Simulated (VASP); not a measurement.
All values below come from PBE GGA, VASP's PBE PAW potentials (set 64) (plane waves; VASP).

VASP input:

INCAR:
```
ALGO = Normal
EDIFF = 1E-6
ENCUT = 300
GGA = PE
ISIF = 2
ISMEAR = 0
LASPH = T
LCHARG = F
LMAXMIX = 4
LREAL = F
LWAVE = F
NELM = 100
PREC = Accurate
SIGMA = 0.01
SYSTEM = SnS
```

KPOINTS:
```
K-points
0
G
 3 7 6
```

POSCAR:
```
SnS
1
   11.3111370000     0.0000000000     0.0000000000
    0.0000000000     3.9287660000     0.0000000000
    0.0000000000     0.0000000000     4.5006270000
Sn S
4 4
Direct
  0.6216300000   0.2500000000   0.3695400000
  0.3783700000   0.7500000000   0.6304600000
  0.8783700000   0.7500000000   0.8695400000
  0.1216300000   0.2500000000   0.1304600000
  0.3475000000   0.2500000000   0.0106000000
  0.6525000000   0.7500000000   0.9894000000
  0.1525000000   0.7500000000   0.5106000000
  0.8475000000   0.2500000000   0.4894000000
```

POTCAR, in this order: Sn_d S (PBE.64 set). Program: vasp_std.

What will the output report for the number of irreducible k-points (NKPTS), largest plane-wave count, number of space-group operations, FFT grid (NGX, NGY, NGZ)?

* **number of irreducible k-points (NKPTS)**: 32
* **largest plane-wave count**: 2388
* **number of space-group operations**: 8
* **FFT grid (NGX, NGY, NGZ)**: 64 × 24 × 28

The structure comes from a computed database's SnS entry; how it stands against other phases isn't given here. The cell was not relaxed at this level. The run is one of a series of settings (KPOINTS 3×7×6 Γ-centred mesh against the base run), some of them coarse on purpose.
